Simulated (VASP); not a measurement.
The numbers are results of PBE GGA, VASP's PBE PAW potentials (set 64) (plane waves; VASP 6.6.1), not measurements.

VASP ran on this input.

**INCAR**
```
# general
SYSTEM   =  TlBr
PREC     =  Accurate
ENCUT    =  480
LREAL    =  .False.   # projection in real space or not
LASPH    =  .True.   # aspherical one-centre terms

# electronic loop
EDIFF    =  1E-7   # SCF stop (eV)
NELM     =  100   # most electronic steps
ALGO     =  Normal
LMAXMIX  =  4   # l cut-off of mixed one-centre charges

# smearing
ISMEAR   =  0
SIGMA    =  0.05

# functional
GGA      =  PE   # PBE

# ions
IBRION   =  2   # conjugate gradients
NSW      =  30   # most ionic steps
ISIF     =  2
EDIFFG   =  -0.01   # ionic stop

# output
LWAVE    =  .False.
LCHARG   =  .False.
```

**KPOINTS**
```
Automatic mesh
0
Gamma
6 6 6
0 0 0
```

**POSCAR**
```
TlBr
1.0
  3.9850419473   0.0000000000   0.0000000000
  0.0000000000   3.9850419473   0.0000000000
  0.0000000000   0.0000000000   3.9850419473
Tl Br
1 1
Cartesian
  0.0000000000   0.0000000000   0.0000000000
  1.9925209737   1.9925209737   1.9925209737
```

POTCAR, in this order: Tl_d Br (PBE.64 set). Program: vasp_std.

What VASP printed:

### OSZICAR
```
       N       E                     dE             d eps       ncg     rms          rms(c)
DAV:   1     0.905562744094E+02    0.90556E+02   -0.92231E+03   576   0.115E+03
DAV:   2    -0.235725750808E+01   -0.92914E+02   -0.90118E+02   692   0.235E+02
DAV:   3    -0.578539257281E+01   -0.34281E+01   -0.34235E+01   626   0.414E+01
DAV:   4    -0.580326374537E+01   -0.17871E-01   -0.17871E-01   662   0.371E+00
DAV:   5    -0.580345366858E+01   -0.18992E-03   -0.18992E-03   650   0.355E-01    0.279E+00
DAV:   6    -0.555873810180E+01    0.24472E+00   -0.42751E-01   640   0.363E+00    0.164E+00
DAV:   7    -0.553333437141E+01    0.25404E-01   -0.13721E-01   578   0.182E+00    0.871E-01
DAV:   8    -0.553406562915E+01   -0.73126E-03   -0.16438E-02   596   0.954E-01    0.133E-01
DAV:   9    -0.553390887324E+01    0.15676E-03   -0.11866E-03   658   0.209E-01    0.719E-02
DAV:  10    -0.553403943422E+01   -0.13056E-03   -0.30009E-04   572   0.102E-01    0.183E-02
DAV:  11    -0.553403753009E+01    0.19041E-05   -0.38030E-05   608   0.464E-02    0.578E-03
DAV:  12    -0.553403803406E+01   -0.50398E-06   -0.34951E-06   626   0.115E-02    0.174E-03
DAV:  13    -0.553403808421E+01   -0.50145E-07   -0.20892E-07   588   0.307E-03
   1 F= -.55340381E+01 E0= -.55340381E+01  d E =-.553404E+01
```

### OUTCAR
```
------------------------ aborting loop because EDIFF is reached ----------------------------------------
  FORCE on cell =-STRESS in cart. coord.  units (eV):
  Direction    XX          YY          ZZ          XY          YZ          ZX
  --------------------------------------------------------------------------------------
  Total        0.4405874      0.4405874      0.4405874      0.0000000      0.0000000      0.0000000
  in kB       11.1543418     11.1543418     11.1543418      0.0000000      0.0000000      0.0000000
  external PRESSURE =      11.1543418 kB  Pullay stress =       0.0000000 kB
  volume of cell :       63.28
      direct lattice vectors                 reciprocal lattice vectors
     3.985041947  0.000000000  0.000000000     0.250938387  0.000000000  0.000000000
     0.000000000  3.985041947  0.000000000     0.000000000  0.250938387  0.000000000
     0.000000000  0.000000000  3.985041947     0.000000000  0.000000000  0.250938387
  FREE ENERGIE OF THE ION-ELECTRON SYSTEM (eV)
  ---------------------------------------------------
  free  energy   TOTEN  =        -5.5340380842 eV

  energy  without entropy=       -5.5340380842  energy(sigma->0) =       -5.53403808

 reached required accuracy - stopping structural energy minimisation
```
(Selected blocks of OUTCAR.)

The compound is TlBr in the CsCl type structure. This cell was strained or had an atom moved on purpose.
